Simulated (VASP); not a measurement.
The input files of a VASP run:

INCAR:
```
SYSTEM = ZrB2
PREC = Accurate
ENCUT = 520
EDIFF = 1E-6
NELM = 100
ALGO = Normal
LREAL = .FALSE.
LASPH = .TRUE.
ISMEAR = 1
SIGMA = 0.1
GGA = PE
LMAXMIX = 4
LWAVE = .FALSE.
LCHARG = .FALSE.
ISIF = 2
IBRION = 0
NSW = 3
TEBEG = 300
```

KPOINTS:
```
Automatic mesh
0
Gamma
8 8 7
0 0 0
```

**POSCAR**
```
ZrB2
1
    1.5850000000    -2.7453010000     0.0000000000
    1.5850000000     2.7453010000     0.0000000000
    0.0000000000     0.0000000000     3.5300000000
Zr B
1 2
Direct
  0.0000000000   0.0000000000   0.0000000000
  0.3333330000   0.6666670000   0.5000000000
  0.6666670000   0.3333330000   0.5000000000
```

POTCAR, in this order: Zr_sv B (PBE.64 set). Program: vasp_std.

What VASP printed:

standard output:
```
 POSCAR found type information on POSCAR ZrB
 POSCAR found :  2 types and       3 ions
 Reading from existing POTCAR

 -----------------------------------------------------------------------------
|                                                                             |
|     EEEEEEE  RRRRRR   RRRRRR   OOOOOOO  RRRRRR      ###     ###     ###     |
|     E        R     R  R     R  O     O  R     R     ###     ###     ###     |
|     E        R     R  R     R  O     O  R     R     ###     ###     ###     |
|     EEEEE    RRRRRR   RRRRRR   O     O  RRRRRR       #       #       #      |
|     E        R   R    R   R    O     O  R   R                               |
|     E        R    R   R    R   O     O  R    R      ###     ###     ###     |
|     EEEEEEE  R     R  R     R  OOOOOOO  R     R     ###     ###     ###     |
|                                                                             |
|     Fatal error! IBRION=0, but no entry for POTIM on file INCAR. MUST       |
|     be specified!                                                           |
|                                                                             |
|       ---->  I REFUSE TO CONTINUE WITH THIS SICK JOB ... BYE!!! <----       |
|                                                                             |
 -----------------------------------------------------------------------------
```

### Question
Read input and log: which fault does this run have?
A. molecular dynamics (IBRION = 0) was asked for without POTIM
B. NSW is too small for the relaxation to finish
C. the lattice vectors form a left-handed set
D. the mesh has unequal divisions along equivalent axes and breaks the lattice's symmetry

### Answer
A, molecular dynamics (IBRION = 0) was asked for without POTIM. VASP stops with an error: Fatal error! IBRION=0, but no entry for POTIM on file INCAR. MUST be specified! ----> I REFUSE TO CONTINUE WITH THIS SICK JOB ... BYE!!! <----

To mend it, set POTIM to the time step in fs (1 to 2 fs suits most solids). The plain static run on this cell (PBE GGA, plane waves, VASP's PBE PAW potentials (set 64)) converges, and its OSZICAR ends with
```
   1 F= -.24976127E+02 E0= -.24975978E+02  d E =-.448288E-03
```

The compound is ZrB2 in the AlB2 type structure. The cell was not relaxed at this level.
